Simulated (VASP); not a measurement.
All values below come from PBE GGA, VASP's PBE PAW potentials (set 64) (plane waves; VASP 6.6.1).

The input files of a VASP run:

### POSCAR
```
Zn37O36
1
    4.9323206973    -8.5430314063     0.0000000000
    4.9323206973     8.5430314063     0.0000000000
    0.0000000000     0.0000000000    10.5847754337
Zn O
37 36
Direct
  0.2222220000   0.1111110000   0.2500000000
  0.1111110000   0.2222220000   0.0000000000
  0.2251520000   0.1150880000   0.7480440000
  0.1076480000   0.2211940000   0.4992570000
  0.2222220000   0.4444440000   0.2500000000
  0.1111110000   0.5555560000   0.0000000000
  0.2260270000   0.4436010000   0.7485920000
  0.1111110000   0.5555560000   0.5000000000
  0.2222220000   0.7777780000   0.2500000000
  0.1111110000   0.8888890000   0.0000000000
  0.2222220000   0.7777780000   0.7500000000
  0.1111110000   0.8888890000   0.5000000000
  0.5555560000   0.1111110000   0.2500000000
  0.4444440000   0.2222220000   0.0000000000
  0.5555560000   0.1111110000   0.7500000000
  0.4461120000   0.2185980000   0.4976930000
  0.5555560000   0.4444440000   0.2500000000
  0.4444440000   0.5555560000   0.0000000000
  0.5499300000   0.4401110000   0.7534730000
  0.4398020000   0.5552580000   0.4992950000
  0.5555560000   0.7777780000   0.2500000000
  0.4444440000   0.8888890000   0.0000000000
  0.5555560000   0.7777780000   0.7500000000
  0.4444440000   0.8888890000   0.5000000000
  0.8888890000   0.1111110000   0.2500000000
  0.7777780000   0.2222220000   0.0000000000
  0.8888890000   0.1111110000   0.7500000000
  0.7777780000   0.2222220000   0.5000000000
  0.8888890000   0.4444440000   0.2500000000
  0.7777780000   0.5555560000   0.0000000000
  0.8888890000   0.4444440000   0.7500000000
  0.7777780000   0.5555560000   0.5000000000
  0.8888890000   0.7777780000   0.2500000000
  0.7777780000   0.8888890000   0.0000000000
  0.8888890000   0.7777780000   0.7500000000
  0.7777780000   0.8888890000   0.5000000000
  0.3350620000   0.3360030000   0.5994460000
  0.2201960000   0.1095710000   0.4385070000
  0.1111110000   0.2222220000   0.1910000000
  0.2222220000   0.1111110000   0.9410000000
  0.1104540000   0.2162290000   0.6890080000
  0.2230370000   0.4445880000   0.4365480000
  0.1111110000   0.5555560000   0.1910000000
  0.2222220000   0.4444440000   0.9410000000
  0.1111110000   0.5555560000   0.6910000000
  0.2222220000   0.7777780000   0.4410000000
  0.1111110000   0.8888890000   0.1910000000
  0.2222220000   0.7777780000   0.9410000000
  0.1111110000   0.8888890000   0.6910000000
  0.5555560000   0.1111110000   0.4410000000
  0.4444440000   0.2222220000   0.1910000000
  0.5555560000   0.1111110000   0.9410000000
  0.4437570000   0.2168020000   0.6917010000
  0.5520270000   0.4441260000   0.4382520000
  0.4444440000   0.5555560000   0.1910000000
  0.5555560000   0.4444440000   0.9410000000
  0.4470010000   0.5578400000   0.6929260000
  0.5555560000   0.7777780000   0.4410000000
  0.4444440000   0.8888890000   0.1910000000
  0.5555560000   0.7777780000   0.9410000000
  0.4444440000   0.8888890000   0.6910000000
  0.8888890000   0.1111110000   0.4410000000
  0.7777780000   0.2222220000   0.1910000000
  0.8888890000   0.1111110000   0.9410000000
  0.7777780000   0.2222220000   0.6910000000
  0.8888890000   0.4444440000   0.4410000000
  0.7777780000   0.5555560000   0.1910000000
  0.8888890000   0.4444440000   0.9410000000
  0.7777780000   0.5555560000   0.6910000000
  0.8888890000   0.7777780000   0.4410000000
  0.7777780000   0.8888890000   0.1910000000
  0.8888890000   0.7777780000   0.9410000000
  0.7777780000   0.8888890000   0.6910000000
```

### INCAR
```
! general
SYSTEM  = Zn37O36
PREC    = Normal
ENCUT   = 400
LREAL   = Auto
LASPH   = .TRUE.
ISYM    = 0
NELECT  = 658.0

! electronic loop
EDIFF   = 1E-5
NELM    = 100
NELMIN  = 4
ALGO    = Fast
LMAXMIX = 4

! smearing
ISMEAR  = 0
SIGMA   = 0.05

! functional
GGA     = PE

! ions
IBRION  = 2
NSW     = 60
ISIF    = 2
EDIFFG  = -0.03

! output
LWAVE   = .TRUE.
LCHARG  = .FALSE.
```

File KPOINTS:
```
Automatic mesh
0
G
 1 1 1
0 0 0
```

POTCAR, in this order: Zn O (PBE.64 set). Program: vasp_gam.

Output of the run:

File OSZICAR:
```
...
  11 F= -.32323641E+03 E0= -.32323641E+03  d E =-.181624E-01
       N       E                     dE             d eps       ncg     rms          rms(c)
DAV:   1    -0.323231398137E+03    0.50180E-02   -0.13170E+01   824   0.688E+00    0.509E-01
RMM:   2    -0.323249252228E+03   -0.17854E-01   -0.19379E-01   788   0.919E-01    0.340E-01
RMM:   3    -0.323250203646E+03   -0.95142E-03   -0.23996E-02   788   0.333E-01    0.179E-01
RMM:   4    -0.323250089147E+03    0.11450E-03   -0.26169E-03   790   0.120E-01    0.138E-01
RMM:   5    -0.323249973639E+03    0.11551E-03   -0.79330E-04   788   0.616E-02    0.429E-02
RMM:   6    -0.323249990697E+03   -0.17058E-04   -0.20526E-04   778   0.274E-02    0.306E-02
RMM:   7    -0.323249984550E+03    0.61466E-05   -0.54469E-05   573   0.149E-02
  12 F= -.32324998E+03 E0= -.32324998E+03  d E =-.135727E-01
       N       E                     dE             d eps       ncg     rms          rms(c)
DAV:   1    -0.323247156693E+03    0.28340E-02   -0.32995E+00   840   0.344E+00    0.251E-01
RMM:   2    -0.323251657782E+03   -0.45011E-02   -0.48798E-02   788   0.460E-01    0.172E-01
RMM:   3    -0.323251888600E+03   -0.23082E-03   -0.60069E-03   788   0.167E-01    0.925E-02
RMM:   4    -0.323251854664E+03    0.33935E-04   -0.65377E-04   790   0.592E-02    0.710E-02
RMM:   5    -0.323251823301E+03    0.31363E-04   -0.20648E-04   781   0.311E-02    0.223E-02
RMM:   6    -0.323251827635E+03   -0.43341E-05   -0.52153E-05   623   0.138E-02
  13 F= -.32325183E+03 E0= -.32325183E+03  d E =-.154158E-01
       N       E                     dE             d eps       ncg     rms          rms(c)
DAV:   1    -0.323244672479E+03    0.71508E-02   -0.10948E+01   816   0.626E+00    0.452E-01
RMM:   2    -0.323260866308E+03   -0.16194E-01   -0.17472E-01   789   0.851E-01    0.256E-01
RMM:   3    -0.323261646548E+03   -0.78024E-03   -0.20795E-02   788   0.311E-01    0.146E-01
RMM:   4    -0.323261546106E+03    0.10044E-03   -0.23179E-03   791   0.110E-01    0.104E-01
RMM:   5    -0.323261436504E+03    0.10960E-03   -0.68362E-04   788   0.581E-02    0.322E-02
RMM:   6    -0.323261451062E+03   -0.14558E-04   -0.19515E-04   775   0.259E-02    0.248E-02
RMM:   7    -0.323261446113E+03    0.49499E-05   -0.54079E-05   557   0.137E-02
  14 F= -.32326145E+03 E0= -.32326145E+03  d E =-.961848E-02
       N       E                     dE             d eps       ncg     rms          rms(c)
DAV:   1    -0.323256855043E+03    0.45960E-02   -0.40876E+00   816   0.382E+00    0.274E-01
RMM:   2    -0.323262945496E+03   -0.60905E-02   -0.65694E-02   789   0.522E-01    0.157E-01
RMM:   3    -0.323263259574E+03   -0.31408E-03   -0.80112E-03   788   0.192E-01    0.916E-02
RMM:   4    -0.323263219524E+03    0.40051E-04   -0.86537E-04   792   0.665E-02    0.654E-02
RMM:   5    -0.323263174233E+03    0.45291E-04   -0.26702E-04   787   0.358E-02    0.205E-02
RMM:   6    -0.323263179928E+03   -0.56946E-05   -0.73369E-05   681   0.162E-02
  15 F= -.32326318E+03 E0= -.32326318E+03  d E =-.113523E-01
       N       E                     dE             d eps       ncg     rms          rms(c)
DAV:   1    -0.323253652636E+03    0.95216E-02   -0.81747E+00   808   0.543E+00    0.428E-01
RMM:   2    -0.323266845764E+03   -0.13193E-01   -0.14195E-01   788   0.781E-01    0.275E-01
RMM:   3    -0.323267582595E+03   -0.73683E-03   -0.17349E-02   788   0.283E-01    0.148E-01
RMM:   4    -0.323267513512E+03    0.69082E-04   -0.19296E-03   793   0.101E-01    0.110E-01
RMM:   5    -0.323267438651E+03    0.74861E-04   -0.54751E-04   788   0.525E-02    0.361E-02
RMM:   6    -0.323267452788E+03   -0.14137E-04   -0.14899E-04   755   0.234E-02    0.250E-02
RMM:   7    -0.323267448408E+03    0.43801E-05   -0.42197E-05   544   0.124E-02
  16 F= -.32326745E+03 E0= -.32326745E+03  d E =-.426848E-02
       N       E                     dE             d eps       ncg     rms          rms(c)
DAV:   1    -0.323267332768E+03    0.12002E-03   -0.11323E-01   888   0.638E-01    0.552E-02
RMM:   2    -0.323267507507E+03   -0.17474E-03   -0.19027E-03   788   0.906E-02    0.326E-02
RMM:   3    -0.323267518640E+03   -0.11133E-04   -0.23608E-04   760   0.329E-02    0.153E-02
RMM:   4    -0.323267518420E+03    0.21963E-06   -0.26069E-05   504   0.117E-02
  17 F= -.32326752E+03 E0= -.32326752E+03  d E =-.433849E-02
       N       E                     dE             d eps       ncg     rms          rms(c)
DAV:   1    -0.323266096179E+03    0.14225E-02   -0.22864E+00   824   0.286E+00    0.209E-01
RMM:   2    -0.323268922199E+03   -0.28260E-02   -0.31876E-02   788   0.376E-01    0.136E-01
RMM:   3    -0.323269042324E+03   -0.12012E-03   -0.39103E-03   788   0.134E-01    0.765E-02
RMM:   4    -0.323268999796E+03    0.42527E-04   -0.45372E-04   791   0.476E-02    0.500E-02
RMM:   5    -0.323268976121E+03    0.23675E-04   -0.15225E-04   779   0.260E-02    0.147E-02
RMM:   6    -0.323268978625E+03   -0.25039E-05   -0.39432E-05   551   0.123E-02
  18 F= -.32326898E+03 E0= -.32326898E+03  d E =-.146020E-02
       N       E                     dE             d eps       ncg     rms          rms(c)
DAV:   1    -0.323268978458E+03   -0.23366E-05   -0.94517E-03   872   0.184E-01    0.133E-02
RMM:   2    -0.323268987994E+03   -0.95360E-05   -0.11088E-04   742   0.234E-02    0.800E-03
RMM:   3    -0.323268988502E+03   -0.50859E-06   -0.14600E-05   482   0.825E-03    0.396E-03
RMM:   4    -0.323268988358E+03    0.14408E-06   -0.16512E-06   441   0.364E-03
  19 F= -.32326899E+03 E0= -.32326899E+03  d E =-.146994E-02
       N       E                     dE             d eps       ncg     rms          rms(c)
DAV:   1    -0.323268290914E+03    0.69759E-03   -0.84200E-01   832   0.174E+00    0.140E-01
RMM:   2    -0.323269611906E+03   -0.13210E-02   -0.14368E-02   788   0.248E-01    0.963E-02
RMM:   3    -0.323269676809E+03   -0.64903E-04   -0.17409E-03   788   0.900E-02    0.504E-02
RMM:   4    -0.323269665180E+03    0.11629E-04   -0.19068E-04   777   0.317E-02    0.364E-02
RMM:   5    -0.323269655100E+03    0.10079E-04   -0.57558E-05   671   0.169E-02    0.134E-02
RMM:   6    -0.323269656144E+03   -0.10434E-05   -0.15660E-05   476   0.751E-03
  20 F= -.32326966E+03 E0= -.32326966E+03  d E =-.667786E-03
       N       E                     dE             d eps       ncg     rms          rms(c)
DAV:   1    -0.323269633702E+03    0.21398E-04   -0.15589E-02   888   0.238E-01    0.213E-02
RMM:   2    -0.323269660209E+03   -0.26507E-04   -0.28960E-04   776   0.351E-02    0.146E-02
RMM:   3    -0.323269661584E+03   -0.13747E-05   -0.36094E-05   524   0.128E-02    0.762E-03
RMM:   4    -0.323269661390E+03    0.19358E-06   -0.45050E-06   456   0.587E-03
  21 F= -.32326966E+03 E0= -.32326966E+03  d E =-.673032E-03
       N       E                     dE             d eps       ncg     rms          rms(c)
DAV:   1    -0.323269274007E+03    0.38758E-03   -0.49032E-01   840   0.132E+00    0.996E-02
RMM:   2    -0.323269901837E+03   -0.62783E-03   -0.67806E-03   788   0.175E-01    0.703E-02
RMM:   3    -0.323269935786E+03   -0.33949E-04   -0.81691E-04   787   0.613E-02    0.370E-02
RMM:   4    -0.323269930998E+03    0.47883E-05   -0.90347E-05   722   0.218E-02
  22 F= -.32326993E+03 E0= -.32326993E+03  d E =-.269607E-03
       N       E                     dE             d eps       ncg     rms          rms(c)
DAV:   1    -0.323269916675E+03    0.19111E-04   -0.13868E-02   856   0.224E-01    0.146E-02
RMM:   2    -0.323269939818E+03   -0.23143E-04   -0.24485E-04   781   0.351E-02    0.891E-03
RMM:   3    -0.323269941361E+03   -0.15426E-05   -0.31450E-05   505   0.123E-02    0.621E-03
RMM:   4    -0.323269941243E+03    0.11806E-06   -0.38086E-06   438   0.573E-03
  23 F= -.32326994E+03 E0= -.32326994E+03  d E =-.279852E-03
```

### OUTCAR
```
------------------------ aborting loop because EDIFF is reached ----------------------------------------
  FORCE on cell =-STRESS in cart. coord.  units (eV):
  Direction    XX          YY          ZZ          XY          YZ          ZX
  --------------------------------------------------------------------------------------
  Total      -26.0743547    -25.4421565    -31.1815195      0.0199202     -0.0798061      0.0038108
  in kB      -46.8327002    -45.6971957    -56.0057869      0.0357792     -0.1433415      0.0068447
  external PRESSURE =     -49.5118943 kB  Pullay stress =       0.0000000 kB
  volume of cell :      892.02
      direct lattice vectors                 reciprocal lattice vectors
     4.932320697 -8.543031406  0.000000000     0.101372159 -0.058527234  0.000000000
     4.932320697  8.543031406  0.000000000     0.101372159  0.058527234  0.000000000
     0.000000000  0.000000000 10.584775434     0.000000000  0.000000000  0.094475316
  FREE ENERGIE OF THE ION-ELECTRON SYSTEM (eV)
  ---------------------------------------------------
  free  energy   TOTEN  =      -323.2699412429 eV

  energy  without entropy=     -323.2699412429  energy(sigma->0) =     -323.26994124

 reached required accuracy - stopping structural energy minimisation
```
(Selected blocks of OUTCAR.)

### CONTCAR
```
Zn37O36
   1.00000000000000
     4.9323206972999998   -8.5430314063000008    0.0000000000000000
     4.9323206972999998    8.5430314063000008    0.0000000000000000
     0.0000000000000000    0.0000000000000000   10.5847754337000008
  Zn              O
    37    36
Direct
     0.2216896425910130    0.1101650027635363    0.2492901597081999
     0.1093376016338477    0.2211746140663254    0.0053839646985370
     0.2133395524218148    0.0928065780872804    0.7656817599134828
     0.0894344015817806    0.2116720162681323    0.4805528850748276
     0.2215710921440335    0.4448410987430128    0.2492088737579846
     0.1089503084401086    0.5575045306149858    0.0058975018138004
     0.2131996920082536    0.4533232386879367    0.7656088508497323
     0.1098772313835041    0.5562222832297437    0.5004296519072455
     0.2235988894194106    0.7784508087937655    0.2512527022051829
     0.1089834961420909    0.8845598820807605    0.0059860162842229
     0.2216175380461030    0.7772603009496427    0.7516673896315550
     0.1100946350996906    0.8873491991465747    0.5004934039330244
     0.5585955644333419    0.1079699583727384    0.2423335633510136
     0.4453734117979653    0.2209453668362563    0.0055274466436393
     0.5563067630090840    0.1101437259785977    0.7498727109034107
     0.4552404577792914    0.2104564242781561    0.4797871940334767
     0.5559651880898757    0.4445928988999242    0.2493315351679553
     0.4452327368092014    0.5572578259791877    0.0055079951412463
     0.5735368614829786    0.4531908661815782    0.7659727852164979
     0.4544193030990809    0.5772086194601276    0.4804039904315111
     0.5584555783694055    0.7835298868409670    0.2426148092206729
     0.4433807321673609    0.8881098753226124    0.9959426140939036
     0.5562305727501490    0.7787957219047655    0.7497938373146656
     0.4421745803456762    0.8875610482958886    0.5014912631474021
     0.8831778851012920    0.1081876298575821    0.2426363398636543
     0.7784628418672802    0.2231455653123818    0.9959594440382132
     0.8877966712132582    0.1102874632613417    0.7497004152730098
     0.7788941264055962    0.2241705962317598    0.5014971504565869
     0.8879298927238575    0.4428633991036949    0.2513549446950958
     0.7817806582966889    0.5574554755949060    0.0061490656098029
     0.8890767018409821    0.4447968897168265    0.7517401468278387
     0.7781376475560582    0.5557098065212466    0.5005881248344347
     0.8879509837531144    0.7784306050721470    0.2513306003243216
     0.7782363061186334    0.8883538732799299    0.9959941166003904
     0.8891450087478021    0.7772118281046803    0.7519265716800769
     0.7788633239402732    0.8876391081910094    0.5015757192453386
     0.3340700927303416    0.3329122012185819    0.6058462472457327
     0.2250464757461076    0.1167744776476480    0.4449600194289266
     0.1101705744247225    0.2216737397929709    0.1951223403175726
     0.2218026874076063    0.1099981499683453    0.9483698609674451
     0.1205446839105978    0.2268416723151302    0.6868301806940461
     0.2244805854915350    0.4417500352912172    0.4445439075502320
     0.1107932978924732    0.5555395455509734    0.1942516129427409
     0.2217015818731917    0.4447356496216651    0.9483811895688316
     0.1097879912431775    0.5564676064216761    0.6892346531156599
     0.2224319582377906    0.7779537066051109    0.4408780961177519
     0.1108782672347750    0.8887146495181261    0.1943595277263183
     0.2205379170638621    0.7767890611949595    0.9398923147136004
     0.1097933329252592    0.8863112252334880    0.6893034635960971
     0.5618178612267256    0.1046039637060637    0.4332896639765706
     0.4448620342385807    0.2214790078361037    0.1953177388993122
     0.5545748013339973    0.1119738366849080    0.9372368931739449
     0.4402618931259348    0.2261125289141402    0.6870902413379655
     0.5486901128566500    0.4408442939538072    0.4452191921094011
     0.4447590370997780    0.5564324153903334    0.1952517331046169
     0.5562669990634003    0.4446026667475327    0.9485448426773868
     0.4396505146982954    0.5461868018439813    0.6869489120169791
     0.5617948217394707    0.7899309246611678    0.4335503441661800
     0.4424981697245196    0.8877251470463784    0.1847438638522960
     0.5543972528124259    0.7752927643859024    0.9371411893969391
     0.4440440723245526    0.8883446796693664    0.6899455642074165
     0.8767065004968544    0.1047166273116537    0.4335824457379760
     0.7788256314791759    0.2240012835232054    0.1847694021654318
     0.8912735548983425    0.1121444464966173    0.9370420693640327
     0.7780994428213837    0.2223488046221107    0.6899634793720596
     0.8881172704821890    0.4439225030827296    0.4409787545851598
     0.7774328926872390    0.5554002194849300    0.1945203070577441
     0.8896040450216816    0.4459936211230556    0.9399496007870917
     0.7798951811860246    0.5564826175037245    0.6893368896977575
     0.8883672508410729    0.7774539706378584    0.4409239212806302
     0.7785971995296521    0.8879916584214230    0.1848136667754759
     0.8895742954524809    0.7767531510154958    0.9400999212405213
     0.7779988400682306    0.8884673335276119    0.6900224051402785
```

**OUTCAR**
```
 val. band max:        1.0231934828   @ k =   0.0000   0.0000   0.0000

 cond. band min:       1.5633597338   @ k =   0.0000   0.0000   0.0000


 Fermi energy:         1.2951286607

 k-point     1 :       0.0000    0.0000    0.0000
  band No.  band energies     occupation
      1     -16.9562      2.00000
      2     -16.6483      2.00000
      3     -16.5585      2.00000
      4     -16.5368      2.00000
      5     -16.5349      2.00000
      6     -16.4807      2.00000
      7     -16.4279      2.00000
      8     -16.4170      2.00000
      9     -16.4140      2.00000
     10     -16.3439      2.00000
     11     -16.3427      2.00000
     12     -16.2635      2.00000
     13     -16.2614      2.00000
     14     -16.2600      2.00000
     15     -16.2504      2.00000
     16     -16.2202      2.00000
     17     -16.2200      2.00000
     18     -16.1617      2.00000
     19     -16.1462      2.00000
     20     -16.1451      2.00000
     21     -16.1422      2.00000
     22     -16.0965      2.00000
     23     -16.0962      2.00000
     24     -16.0951      2.00000
     25     -16.0649      2.00000
     26     -16.0632      2.00000
     27     -16.0151      2.00000
     28     -16.0149      2.00000
     29     -15.9750      2.00000
     30     -15.9441      2.00000
     31     -15.9435      2.00000
     32     -15.9335      2.00000
     33     -15.9294      2.00000
     34     -15.9282      2.00000
     35     -15.8998      2.00000
     36     -15.8994      2.00000
     37      -5.8091      2.00000
     38      -5.6282      2.00000
     39      -5.6278      2.00000
     40      -5.5578      2.00000
     41      -5.5541      2.00000
     42      -5.4968      2.00000
     43      -5.1299      2.00000
     44      -5.0185      2.00000
     45      -5.0174      2.00000
     46      -5.0100      2.00000
     47      -5.0053      2.00000
     48      -4.8991      2.00000
     49      -4.8967      2.00000
     50      -4.8932      2.00000
     51      -4.8738      2.00000
...
```

At this cut-off the stress carries a Pulay error, which pulls relaxed volumes low. The cell is charged, with a uniform compensating background. The supercell is sampled at Γ alone, which is coarse: total energies, pressure and levels can be off, energies of defects by several tenths of an eV.

The cell is a supercell with a defect, built from ZnO (wurtzite): Zn_i, charge +2. The run is not spin-polarised, so no state with unpaired spins was tried.
